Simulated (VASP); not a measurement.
# The low-index faces of Sc, part 3 of 5

How do surface energy, work function and relaxation of Sc depend on the face?

VASP 6.6.1; PBE; plane waves and PAW (Sc_sv).

So far. Step 3 (The bulk reference, job self-consistent run, k-mesh …): The run ends at a pressure of -0.42 GPa. Step 4 (Surface relaxation, 8 atoms, face Sc(0001)): The run ended after 7 ionic steps, 0.011 eV below its first step, once the forces on the free atoms met EDIFFG = -0.03.

**5. Vacuum level and density of states, 8 atoms, face Sc(0001)**

A static run writes the electrostatic potential without exchange and correlation (LVHAR), which is flat in the vacuum and gives the level to count from. The dipole correction cancels the field that unlike faces would set up across the vacuum.

File INCAR:

```
SYSTEM = Sc
PREC = Normal
ENCUT = 320
EDIFF = 1E-06
NELM = 120
ISMEAR = 1
SIGMA = 0.15
LREAL = .FALSE.
ALGO = Fast
GGA = PE
NBANDS = 54
LASPH = .TRUE.
LORBIT = 11
LWAVE = .FALSE.
LCHARG = .TRUE.
KPAR = 4
IDIPOL = 3
LDIPOL = .TRUE.
DIPOL = 0.5 0.5 0.5
LVHAR = .TRUE.
LVACPOTAV = .TRUE.
NEDOS = 1500
```

File POSCAR:

```
Sc
1.0
    3.3202087953      0.0000000000      0.0000000000
    1.6601043976      2.8753851626      0.0000000000
    0.0000000000      0.0000000000     33.0559992011
Sc
8
Direct
    0.6666666700      0.6666666700      0.2278023061
    0.0000000000      0.0000000000      0.3039143997
    0.6666666700      0.6666666700      0.3829544583
    0.0000000000      0.0000000000      0.4611031756
    0.6666666700      0.6666666700      0.5388968244
    0.0000000000      0.0000000000      0.6170455417
    0.6666666700      0.6666666700      0.6960856003
    0.0000000000      0.0000000000      0.7721976939
```

File KPOINTS:

```
Automatic mesh
0
Gamma
12 12 1
0 0 0
```

The projector-augmented-wave data sets are Sc_sv (PBE family, release 64).

Launch:

```bash
mpirun -np 4 vasp_std
```

Output:

```text
[... set-up lines as in an earlier step ...]
 entering main loop
       N       E                     dE             d eps       ncg     rms          rms(c)
DAV:   1     0.155858673733E+04    0.15586E+04   -0.34164E+04  2588   0.110E+03
DAV:   2     0.715028253325E+02   -0.14871E+04   -0.14711E+04  2788   0.691E+02
DAV:   3    -0.491160771072E+02   -0.12062E+03   -0.11636E+03  3422   0.258E+02
DAV:   4    -0.561069983515E+02   -0.69909E+01   -0.67414E+01  3416   0.528E+01
DAV:   5    -0.564545533139E+02   -0.34755E+00   -0.34094E+00  3376   0.112E+01    0.158E+01
RMM:   6    -0.941882057414E+02   -0.37734E+02   -0.10370E+02  2925   0.443E+01    0.153E+01
RMM:   7    -0.544049077735E+02    0.39783E+02   -0.88390E+00  2329   0.298E+01    0.107E+01
RMM:   8    -0.504072795679E+02    0.39976E+01   -0.90496E+00  2702   0.150E+01    0.686E+00
RMM:   9    -0.510497068031E+02   -0.64243E+00   -0.49997E+00  2706   0.102E+01    0.680E+00
RMM:  10    -0.513915386303E+02   -0.34183E+00   -0.68738E+00  2942   0.108E+01    0.777E+00
RMM:  11    -0.485092499778E+02    0.28823E+01   -0.67963E-01  2810   0.429E+00    0.180E+00
RMM:  12    -0.485585918315E+02   -0.49342E-01   -0.48274E-01  3121   0.214E+00    0.191E+00
RMM:  13    -0.484708216503E+02    0.87770E-01   -0.19524E-01  3053   0.171E+00    0.516E-01
RMM:  14    -0.485219461495E+02   -0.51124E-01   -0.16732E-01  3460   0.104E+00    0.117E+00
RMM:  15    -0.484872940053E+02    0.34652E-01   -0.40794E-02  3185   0.530E-01    0.696E-01
RMM:  16    -0.484746326549E+02    0.12661E-01   -0.40147E-02  2989   0.563E-01    0.358E-01
RMM:  17    -0.484734325784E+02    0.12001E-02   -0.21089E-02  3244   0.286E-01    0.140E-01
RMM:  18    -0.484782575362E+02   -0.48250E-02   -0.14462E-02  3215   0.219E-01    0.374E-01
RMM:  19    -0.484750630443E+02    0.31945E-02   -0.45545E-03  2977   0.173E-01    0.647E-02
RMM:  20    -0.484752223108E+02   -0.15927E-03   -0.34722E-03  3076   0.889E-02    0.496E-02
RMM:  21    -0.484751584240E+02    0.63887E-04   -0.20138E-03  3024   0.766E-02    0.707E-02
RMM:  22    -0.484752432479E+02   -0.84824E-04   -0.15601E-03  2499   0.572E-02    0.414E-02
RMM:  23    -0.484753695505E+02   -0.12630E-03   -0.95550E-04  2820   0.520E-02    0.466E-02
RMM:  24    -0.484754051908E+02   -0.35640E-04   -0.66202E-04  2379   0.327E-02    0.103E-02
RMM:  25    -0.484754773948E+02   -0.72204E-04   -0.39551E-04  2335   0.218E-02    0.916E-03
RMM:  26    -0.484755488818E+02   -0.71487E-04   -0.34401E-04  2271   0.167E-02    0.715E-03
RMM:  27    -0.484756146212E+02   -0.65739E-04   -0.20202E-04  2154   0.131E-02    0.667E-03
RMM:  28    -0.484756484130E+02   -0.33792E-04   -0.19502E-04  2003   0.105E-02    0.231E-03
RMM:  29    -0.484756663760E+02   -0.17963E-04   -0.12075E-04  1873   0.829E-03    0.147E-03
RMM:  30    -0.484756836664E+02   -0.17290E-04   -0.11602E-04  1817   0.719E-03    0.177E-03
RMM:  31    -0.484756937941E+02   -0.10128E-04   -0.78738E-05  1761   0.634E-03    0.768E-04
RMM:  32    -0.484757017513E+02   -0.79572E-05   -0.74140E-05  1695   0.525E-03    0.461E-04
RMM:  33    -0.484757071090E+02   -0.53577E-05   -0.53232E-05  1590   0.486E-03    0.504E-04
RMM:  34    -0.484757120677E+02   -0.49587E-05   -0.50035E-05  1332   0.385E-03    0.812E-04
RMM:  35    -0.484757157390E+02   -0.36713E-05   -0.37303E-05  1221   0.365E-03    0.103E-03
RMM:  36    -0.484757191539E+02   -0.34148E-05   -0.34668E-05  1086   0.314E-03    0.109E-03
RMM:  37    -0.484757217755E+02   -0.26216E-05   -0.26668E-05  1071   0.309E-03    0.133E-03
RMM:  38    -0.484757242147E+02   -0.24392E-05   -0.24428E-05  1057   0.267E-03    0.142E-03
RMM:  39    -0.484757261201E+02   -0.19054E-05   -0.19241E-05  1103   0.273E-03    0.196E-03
RMM:  40    -0.484757278457E+02   -0.17256E-05   -0.17303E-05  1061   0.240E-03    0.230E-03
RMM:  41    -0.484757291899E+02   -0.13442E-05   -0.13790E-05   957   0.239E-03    0.252E-03
RMM:  42    -0.484757303571E+02   -0.11672E-05   -0.12111E-05   928   0.211E-03    0.251E-03
RMM:  43    -0.484757313058E+02   -0.94874E-06   -0.97515E-06   910   0.207E-03
 -----------------------------------------------------------------------------
|                                                                             |
|           W    W    AA    RRRRR   N    N  II  N    N   GGGG   !!!           |
|           W    W   A  A   R    R  NN   N  II  NN   N  G    G  !!!           |
|           W    W  A    A  R    R  N N  N  II  N N  N  G       !!!           |
|           W WW W  AAAAAA  RRRRR   N  N N  II  N  N N  G  GGG   !            |
|           WW  WW  A    A  R   R   N   NN  II  N   NN  G    G                |
|           W    W  A    A  R    R  N    N  II  N    N   GGGG   !!!           |
|                                                                             |
|     Did not find any points to average over, which means that no vacuum     |
|     field-free region was found. Please increase the size of  your cell     |
|     in the dimension of the dipole correction to obtain accurate            |
|     workfunction values.                                                    |
|                                                                             |
 -----------------------------------------------------------------------------

   1 F= -.48475731E+02 E0= -.48469125E+02  d E =-.198186E-01
```

Wall time 55 s (4 MPI ranks of AMD EPYC 9R45, shared host); peak memory 0.95 GiB.

From OUTCAR (step 5):

```text
   NELECT =      88.0000    total number of electrons

 dipolmoment           0.000000      0.000000      0.000015 electrons x Angstroem

 E-fermi :   1.1244

 k-point     1 :       0.0000    0.0000    0.0000
  band No.  band energies     occupation
    ...
     36      -2.7956      2.00000
     37      -2.1882      2.00000
     38      -1.5396      2.00000
     39      -0.9802      2.00000
     40      -0.6225      2.00000
     41       1.1733      0.47957
     42       1.1753      0.46074
     43       1.7166     -0.00000
     44       1.7174     -0.00000
     45       1.9092     -0.00000
    ...

  Total       -1.3981665     -1.3981665     -0.8891071      0.0000000      0.0000000      0.0000000
  in kB       -7.0983558     -7.0983558     -4.5139104      0.0000000      0.0000000      0.0000000
  external PRESSURE =      -6.2368740 kB  Pullay stress =       0.0000000 kB

 POSITION                                       TOTAL-FORCE (eV/Angst)
 -----------------------------------------------------------------------------------
      3.32021      1.91692      7.53023         0.000000     -0.000000      0.024065
      0.00000      0.00000     10.04619         0.000000      0.000000      0.008369
      3.32021      1.91692     12.65894        -0.000000      0.000000     -0.030393
      0.00000      0.00000     15.24223        -0.000000     -0.000000     -0.005485
      3.32021      1.91692     17.81377         0.000000      0.000000      0.005485
      0.00000      0.00000     20.39706         0.000000     -0.000000      0.030393
      3.32021      1.91692     23.00981        -0.000000     -0.000000     -0.008369
      0.00000      0.00000     25.52577        -0.000000      0.000000     -0.024065
 -----------------------------------------------------------------------------------
    total drift:                               -0.000073     -0.000042      0.001017

  FREE ENERGIE OF THE ION-ELECTRON SYSTEM (eV)
  ---------------------------------------------------
  free  energy   TOTEN  =       -48.4757313058 eV

  energy  without entropy=      -48.4559127074  energy(sigma->0) =      -48.46912511

 vacuum level on the upper side and lower side of the slab         4.573         4.573

[... 8 parts as in an earlier step ...]

[... 9 further parts left out ...]
```

Numbers from this step:

| Quantity | Value |
| --- | --- |
| electronic cycles | 43 |
| dipole moment | 0, 0, 1.50e-5 e·Å |
| vacuum levels | 4.573, 4.573 eV |
| work functions of the upper and lower face | 3.449, 3.449 eV |

The planar average of the electrostatic potential oscillates, so the rows of the table below give means over windows of 2.53 Å about each position, cut where the curve ends. Its maxima inside the range that stand out by 2 % of the span (Å: eV): 8.8: 0.466, 11.3: 0.691, 14.0: 0.567, 16.5: 0.538, 19.1: 0.567, 21.7: 0.691, 24.2: 0.466. Its minima: 7.5: -8.31, 10.0: -7.79, 12.7: -7.99, 15.2: -7.94, 17.9: -7.94, 20.4: -7.99, 23.0: -7.79, 25.6: -8.31.

Zero at the Fermi level. Planar average of the electrostatic potential against height; means over each step:

```csv
height (Å),planar average of the electrostatic potential (eV)
1.26,3.45
3.79,3.40
6.33,-1.30
8.86,-3.77
11.39,-3.45
13.92,-3.59
16.45,-3.64
18.98,-3.60
21.51,-3.48
24.04,-3.75
26.57,-2.02
29.10,3.38
31.63,3.45
```

Density of states in the PAW spheres, an atom over height of the layer and energy from the Fermi level.

Ten even steps from '0' (0.00 states/eV) to '9' (1.62 states/eV), each cell a mean:
```
93433439
97777779
55566555
33333333
22222222
12222221
11111111
00100100
00000000
00000000
00000000
00000000
00000000
00000000
00000000
00000000
00000000
00000000
00000000
00000000
00000000
00000000
```
Columns: height of the layer (Å) from 7.5 to 25.5; rows upwards: energy from the Fermi level (eV) from -7.9 to 0.5.

Valence density in the ca plane at fractional y = 0.000, with atoms of Sc within 0.2 Å of it. It is the smooth field of the valence electrons, not physical close to the nuclei.

Values in units of 1e0 e/Å³, 5 rows by 16 columns, each cell a mean:
```
2.6 2.6 0.1 0.1 0.1 2.0 3.1 0.2 0.1 0.1 1.6 3.6 0.1 0.0 0.0 0.0
0.2 0.2 0.1 0.2 0.1 0.2 0.3 0.1 0.2 0.1 0.2 0.3 0.0 0.0 0.0 0.0
0.1 0.1 0.1 0.3 0.1 0.1 0.1 0.1 0.3 0.2 0.1 0.1 0.0 0.0 0.0 0.0
0.5 0.5 0.1 0.2 0.1 0.4 0.6 0.1 0.2 0.1 0.4 0.7 0.1 0.0 0.0 0.0
3.7 3.7 0.1 0.1 0.1 2.9 4.5 0.2 0.1 0.1 2.3 5.0 0.1 0.0 0.0 0.0
```
Columns run along c (16.0 Å, from fractional 0.44 to 0.92 of the cell), rows up along a (3.3 Å). Atoms in or near the plane, at fractional coordinates: Sc at (0.46, 0.00), Sc at (0.62, 0.00), Sc at (0.77, 0.00).

The map of layer states is cut here 0.5 eV above the Fermi level, so it leaves out the states above that.

The vacuum level lies 3.45 eV above the Fermi level at the upper face; both faces agree, as the slab has next to no dipole.

The program found no field-free point at its default tolerance, but its printed level agrees with the flat part of the planar average.

On this mesh the fine structure of the density of states is sampling noise, and high empty states may be cut by the number of bands.

[end of part 3 of 5]

[Lines on the potential files, build, host, timing and source positions are cut from VASP's logs without a mark.]

[Logs are printed without paths, hosts, clocks, repeated set-up lines and the standing remarks that a program may print on its own settings, such as how far it seeks lower states.]

[Hosts, paths, dates, database ids (printed as entryN), source tags and the programs' standing remarks are cut or masked in the printed files.]

[Runs that stopped without an error message from VASP are left out.]

[In band tables of VASP the shares of atoms and orbitals are scaled to a sum of 1 inside the atoms' spheres.]
